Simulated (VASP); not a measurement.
# TiAs (CsCl type) (Pm-3m) in VASP: notebook, part 2 of 2

VASP 6.6.1.

## 3. Electric field gradients, PBE

This run uses another cell than the first one, of 16.31 Å³/atom.

INCAR reads:

```
  PREC = Accurate
  ENCUT = 400
  EDIFF = 1E-8
  ISMEAR = -1
  SIGMA = 0.03
  LREAL = F
  LASPH = T
  NELM = 120
  ALGO = Normal
  ISIF = 2
  LWAVE = F
  LCHARG = F
  GGA = PE
  LEFG = T
  NBANDS = 16
  GGA_COMPAT = F
```

KPOINTS reads:

```
regular mesh
0
Gamma
  12 12 12
```

POSCAR reads:

```
TiAs
1.0
    3.1951222052      0.0000000000      0.0000000000
    0.0000000000      3.1951222052      0.0000000000
    0.0000000000      0.0000000000      3.1951222052
Ti As
1 1
Direct
    0.0000000000      0.0000000000      0.0000000000
    0.5000000000      0.5000000000      0.5000000000
```

Potentials or basis: VASP PAW PBE potentials, release 64 (Ti_sv, As).

Run with:

```sh
$ cat potpaw_PBE.64/Ti_sv/POTCAR potpaw_PBE.64/As/POTCAR > POTCAR
$ mpirun -np 1 vasp_std > vasp.out
```

OUTCAR:

```text
PREC = Accurate
   ENCUT = 400
   EDIFF = 1E-8
   ISMEAR = -1
   LREAL = F
   LASPH = T
   NELM = 120
   ISIF = 2
   GGA = PE

 ion  position               nearest neighbor table
   1  0.000  0.000  0.000-   2 2.77   2 2.77   2 2.77   2 2.77   2 2.77   2 2.77   2 2.77   2 2.77

   2  0.500  0.500  0.500-   1 2.77   1 2.77   1 2.77   1 2.77   1 2.77   1 2.77   1 2.77   1 2.77

  LATTYP: Found a simple cubic cell.
 ALAT       =     3.1951222052

  Lattice vectors:

 A1 = (   3.1951222052,   0.0000000000,   0.0000000000)
 A2 = (   0.0000000000,   3.1951222052,   0.0000000000)
 A3 = (   0.0000000000,   0.0000000000,   3.1951222052)

Analysis of symmetry for initial positions (statically):
=====================================================================
 Subroutine PRICEL returns:
 Original cell was already a primitive cell.

 Routine SETGRP: Setting up the symmetry group for a
 simple cubic supercell.

 Subroutine GETGRP returns: Found 48 space group operations
 (whereof 48 operations were pure point group operations)
 out of a pool of 48 trial point group operations.

The static configuration has the point symmetry O_h .

Analysis of symmetry for dynamics (positions and initial velocities):
=====================================================================
 Subroutine PRICEL returns:
 Original cell was already a primitive cell.

 Routine SETGRP: Setting up the symmetry group for a
 simple cubic supercell.

 Subroutine GETGRP returns: Found 48 space group operations
 (whereof 48 operations were pure point group operations)
 out of a pool of 48 trial point group operations.

The dynamic configuration has the point symmetry O_h .

 Subroutine INISYM returns: Found 48 space group operations
 (whereof 48 operations are pure point group operations),
 and found     1 'primitive' translations

----------------------------------------------------------------------------------------

                                     Primitive cell

  volume of cell :      32.6184

  direct lattice vectors                    reciprocal lattice vectors
     3.195122205  0.000000000  0.000000000     0.312977074  0.000000000  0.000000000
     0.000000000  3.195122205  0.000000000     0.000000000  0.312977074  0.000000000
     0.000000000  0.000000000  3.195122205     0.000000000  0.000000000  0.312977074

  length of vectors
     3.195122205  3.195122205  3.195122205     0.312977074  0.312977074  0.312977074

  position of ions in fractional coordinates (direct lattice)
     0.000000000  0.000000000  0.000000000
     0.500000000  0.500000000  0.500000000

  ion indices of the primitive-cell ions
   primitive index   ion index
                 1           1
                 2           2

----------------------------------------------------------------------------------------

 KPOINTS: regular mesh

Automatic generation of k-mesh.
 Grid dimensions read from file:
 generate k-points for:   12   12   12
[... 71 lines left out ...]
   ISYM   =      2    0-nonsym 1-usesym 2-fastsym
   POTIM  = 0.5000    time-step for ionic-motion
   TEBEG  =    0.0;   TEEND  =   0.0 temperature during run
   PSTRESS=    0.0 pullay stress
   NELECT =      17.0000    total number of electrons
   NUPDOWN=      -1.0000    fix difference up-down
   EMIN   =  10.00;   EMAX   =-10.00  energy-range for DOS
   EFERMI =   0.00;   METHOD = LEGACY
   ISMEAR =    -1;   SIGMA  =   0.03  broadening in eV -4-tet -1-fermi 0-gaus
   EFERMI_NEDOS =   21; number of points for ismear=-14 and -15
   IALGO  =     38    algorithm
   IMIX   =      4    mixing-type and parameters
     AMIX     =   0.40;   BMIX     =  1.00
     AMIX_MAG =   1.60;   BMIX_MAG =  1.00
  volume/ion in A,a.u.               =      16.31       110.06
  Fermi-wavevector in a.u.,A,eV,Ry     =   1.317459  2.489636 23.615596  1.735697
  Thomas-Fermi vector in A             =   2.447498
   LORBIT       =      0    0 simple, 1 ext, 2 COOP (PROOUT), +10 PAW based schemes
   GGA     = PE    functional components
   LHFCALC =     F    Hartree Fock is set to
   AEXX    =    0.0000 exact exchange contribution
   IVDW    =     0    specifies the selected vdW correction
   LEPSILON=     F    determine dielectric tensor
   LRPA    =     F    only Hartree local field effects (RPA)
 non-spin polarized calculation
  energy-cutoff  :      400.00
  volume of cell :       32.62
 maximum number of plane-waves:       624
 NGX is ok and might be reduce to    24
   NGX = 11   NGY = 11   NGZ = 11

 number of electron      16.9999996 magnetization

 Free energy of the ion-electron system (eV)
  ---------------------------------------------------
  ext. energy  EPLUGINS =         0.00000000
  ---------------------------------------------------
  free energy    TOTEN  =       -13.65486688 eV

  energy without entropy =      -13.64612956  energy(sigma->0) =      -13.65049822

 E-fermi :   8.5103     XC(G=0): -11.6023

 val. band max:        8.5038834900   @ k =   0.3333   0.3333   0.0000
 cond. band min:       8.5109656759   @ k =   0.0833   0.0833   0.0000
 fundamental gap:      0.0070821859
 Fermi energy:         8.5103391927

 k-point     1 :       0.0000    0.0000    0.0000
  band No.  band energies     occupation
      1     -48.3798      2.00000
      2     -24.5901      2.00000
      3     -24.5901      2.00000
      4     -24.5901      2.00000
      5      -4.7505      2.00000
      6       7.2644      2.00000
[... 433 lines left out ...]
      3     -24.6921      2.00000
      4     -24.5648      2.00000
      5      -2.2522      2.00000
      6       3.6104      2.00000
[... 8 lines left out ...]
     15      17.7306      0.00000
     16      20.6906      0.00000

 [... further k-points ...]

------------------------ aborting loop because EDIFF is reached ----------------------------------------

  FORCE on cell =-STRESS in cart. coord.  units (eV):
  Direction    XX          YY          ZZ          XY          YZ          ZX
  --------------------------------------------------------------------------------------
  -------------------------------------------------------------------------------------
  Total       -0.0122323     -0.0122323     -0.0122323      0.0000000     -0.0000000      0.0000000
  in kB       -0.6008370     -0.6008370     -0.6008370      0.0000000     -0.0000000      0.0000000
  external PRESSURE =      -0.6008370 kB  Pullay stress =       0.0000000 kB

 VOLUME and BASIS-vectors are now :
 -----------------------------------------------------------------------------
  energy-cutoff  :      400.00
  volume of cell :       32.62
      direct lattice vectors                 reciprocal lattice vectors
     3.195122205  0.000000000  0.000000000     0.312977074  0.000000000  0.000000000
     0.000000000  3.195122205  0.000000000     0.000000000  0.312977074  0.000000000
     0.000000000  0.000000000  3.195122205     0.000000000  0.000000000  0.312977074

 POSITION                                       TOTAL-FORCE (eV/Angst)
 -----------------------------------------------------------------------------------
      0.00000      0.00000      0.00000         0.000000      0.000000      0.000000
      1.59756      1.59756      1.59756         0.000000      0.000000      0.000000
 -----------------------------------------------------------------------------------
    total drift:                                0.000000      0.000000      0.000000

  FREE ENERGIE OF THE ION-ELECTRON SYSTEM (eV)
  ---------------------------------------------------
  free  energy   TOTEN  =       -13.6548668805 eV

  energy  without entropy=      -13.6461295649  energy(sigma->0) =      -13.65049822

 Electric field gradients (V/A^2)
---------------------------------------------------------------------
 ion       V_xx      V_yy      V_zz      V_xy      V_xz      V_yz
---------------------------------------------------------------------
   1      -0.000    -0.000     0.000    -0.000     0.000     0.000
   2      -0.000    -0.000    -0.000    -0.000     0.000    -0.000
---------------------------------------------------------------------

 Electric field gradients after diagonalization (V/A^2)
 (convention: |V_zz| > |V_xx| > |V_yy|)
----------------------------------------------------------------------
 ion       V_xx      V_yy      V_zz     asymmetry (V_yy - V_xx)/ V_zz
----------------------------------------------------------------------
   1       0.000    -0.000    -0.000       1.465
   2      -0.000    -0.000    -0.000      -0.458
----------------------------------------------------------------------

           NMR quadrupolar parameters

 Cq : quadrupolar parameter    Cq=e*Q*V_zz/h
 eta: asymmetry parameters     (V_yy - V_xx)/ V_zz
 Q  : nuclear electric quadrupole moment in mb (millibarn)
----------------------------------------------------------------------
 ion       Cq(MHz)       eta       Q (mb)
----------------------------------------------------------------------
   1      -0.000       1.465       1.000
   2      -0.000      -0.458       1.000
----------------------------------------------------------------------
```

stdout:

```text
POSCAR found type information on POSCAR TiAs
 POSCAR found :  2 types and       2 ions
 scaLAPACK will be used
 LDA part: xc-table for (Slater+PW92), standard interpolation
 POSCAR, INCAR and KPOINTS ok, starting setup
 FFT: planning ... GRIDC
 FFT: planning ... GRID_SOFT
 FFT: planning ... GRID
 WAVECAR not read
 entering main loop
ion   1

ion   2
```

Wall time 32 s (1 thread of Intel Xeon 8481C, shared host); peak memory 0.16 GiB.

Results:

```yaml
Free_energy: -13.6549 eV
Pressure: -0.1 GPa
Band_gap_on_the_k_mesh: zero (an odd number of electrons rules out a gap without spin polarisation)
Largest_electric_field_gradient_by_atom: under 0.05 V/Å² on every atom
```

Caveat: an odd number of electrons without spin polarisation forces a metal; a magnetic or distorted state may lie lower.

## 4. Electric field gradients, PBE (15.82 Å³/atom)

This run uses another cell than the first one, of 15.82 Å³/atom.

INCAR reads:

```
PREC = Accurate
ENCUT = 400
EDIFF = 1E-8
ISMEAR = -1
SIGMA = 0.03
LREAL = False
LASPH = True
NELM = 120
ALGO = Normal
ISIF = 2
LWAVE = False
LCHARG = False
GGA = PE
LEFG = True
NBANDS = 16
GGA_COMPAT = False
```

KPOINTS reads:

```
Automatic mesh
0
Gamma
  12 12 12
```

POSCAR reads:

```
TiAs
1.0
    3.1628460368      0.0000000000      0.0000000000
    0.0000000000      3.1628460368      0.0000000000
    0.0000000000      0.0000000000      3.1628460368
Ti As
1 1
Direct
    0.0000000000      0.0000000000      0.0000000000
    0.5000000000      0.5000000000      0.5000000000
```

Potentials or basis: VASP PAW PBE potentials, release 64 (Ti_sv, As).

Run with:

```sh
$ cat potpaw_PBE.64/Ti_sv/POTCAR potpaw_PBE.64/As/POTCAR > POTCAR
$ mpirun -np 1 vasp_std > vasp.out
```

OUTCAR:

```text
PREC = Accurate
   ENCUT = 400
   EDIFF = 1E-8
   ISMEAR = -1
   LREAL = False
   LASPH = True
   NELM = 120
   ISIF = 2
   GGA = PE

 ion  position               nearest neighbor table
   1  0.000  0.000  0.000-   2 2.74   2 2.74   2 2.74   2 2.74   2 2.74   2 2.74   2 2.74   2 2.74

   2  0.500  0.500  0.500-   1 2.74   1 2.74   1 2.74   1 2.74   1 2.74   1 2.74   1 2.74   1 2.74

  LATTYP: Found a simple cubic cell.
 ALAT       =     3.1628460368

  Lattice vectors:

 A1 = (   3.1628460368,   0.0000000000,   0.0000000000)
 A2 = (   0.0000000000,   3.1628460368,   0.0000000000)
 A3 = (   0.0000000000,   0.0000000000,   3.1628460368)

Analysis of symmetry for initial positions (statically):
=====================================================================
 Subroutine PRICEL returns:
 Original cell was already a primitive cell.

[... 646 lines left out ...]
  energy-cutoff  :      400.00
  volume of cell :       31.64
      direct lattice vectors                 reciprocal lattice vectors
     3.162846037  0.000000000  0.000000000     0.316170939  0.000000000  0.000000000
     0.000000000  3.162846037  0.000000000     0.000000000  0.316170939  0.000000000
     0.000000000  0.000000000  3.162846037     0.000000000  0.000000000  0.316170939

 POSITION                                       TOTAL-FORCE (eV/Angst)
 -----------------------------------------------------------------------------------
      0.00000      0.00000      0.00000         0.000000      0.000000      0.000000
      1.58142      1.58142      1.58142         0.000000      0.000000      0.000000
 -----------------------------------------------------------------------------------
    total drift:                                0.000000      0.000000      0.000000

  FREE ENERGIE OF THE ION-ELECTRON SYSTEM (eV)
  ---------------------------------------------------
  free  energy   TOTEN  =       -13.6412244194 eV

  energy  without entropy=      -13.6327057895  energy(sigma->0) =      -13.63696510

 Electric field gradients (V/A^2)
---------------------------------------------------------------------
 ion       V_xx      V_yy      V_zz      V_xy      V_xz      V_yz
---------------------------------------------------------------------
   1       0.000     0.000     0.000     0.000     0.000    -0.000
   2      -0.000    -0.000    -0.000     0.000    -0.000    -0.000
---------------------------------------------------------------------

 Electric field gradients after diagonalization (V/A^2)
 (convention: |V_zz| > |V_xx| > |V_yy|)
----------------------------------------------------------------------
 ion       V_xx      V_yy      V_zz     asymmetry (V_yy - V_xx)/ V_zz
----------------------------------------------------------------------
   1       0.000     0.000     0.000      -0.917
   2      -0.000    -0.000    -0.000      -0.329
----------------------------------------------------------------------

           NMR quadrupolar parameters

 Cq : quadrupolar parameter    Cq=e*Q*V_zz/h
 eta: asymmetry parameters     (V_yy - V_xx)/ V_zz
 Q  : nuclear electric quadrupole moment in mb (millibarn)
----------------------------------------------------------------------
 ion       Cq(MHz)       eta       Q (mb)
----------------------------------------------------------------------
   1       0.000      -0.917       1.000
   2      -0.000      -0.329       1.000
----------------------------------------------------------------------
```

stdout:

```text
POSCAR found type information on POSCAR TiAs
 POSCAR found :  2 types and       2 ions
 scaLAPACK will be used
 LDA part: xc-table for (Slater+PW92), standard interpolation
 POSCAR, INCAR and KPOINTS ok, starting setup
 FFT: planning ... GRIDC
 FFT: planning ... GRID_SOFT
 FFT: planning ... GRID
 WAVECAR not read
 entering main loop
ion   1

ion   2
```

Run time: 26 s. Hardware: 1 thread of Intel Xeon 8481C, shared host; peak memory 0.15 GiB.

Results:

```yaml
Free_energy: -13.6412 eV
Pressure: 3.9 GPa
Band_gap_on_the_k_mesh: zero (an odd number of electrons rules out a gap without spin polarisation)
Largest_electric_field_gradient_by_atom: under 0.05 V/Å² on every atom
```

Caveat: the cell stands under pressure; an odd number of electrons without spin polarisation forces a metal; a magnetic or distorted state may lie lower.

## 5. Overview

```csv
level,cell,gap on the mesh (eV),pressure (GPa)
revPBE,"a = 3.130 Å, 2 atoms",none,10.6
PBE,"a = 3.195 Å, 2 atoms",none,-0.1
PBE,"a = 3.163 Å, 2 atoms",none,3.9
```

Alike in all rows: task electric field gradients; potentials or basis VASP PAW PBE potentials, release 64 (Ti_sv, As); no spin polarisation; k mesh 12 × 12 × 12; cutoff (eV) 400; smearing fermi-dirac 0.03 eV.

Caveats: an odd number of electrons without spin polarisation forces a metal; a magnetic or distorted state may lie lower; the cell stands under pressure (at least some runs); the PAW data sets were made with another functional, which shifts forces and pressure a little (at least some runs).

Total energies depend on the potentials used, so only differences within one code and one set of settings carry meaning.
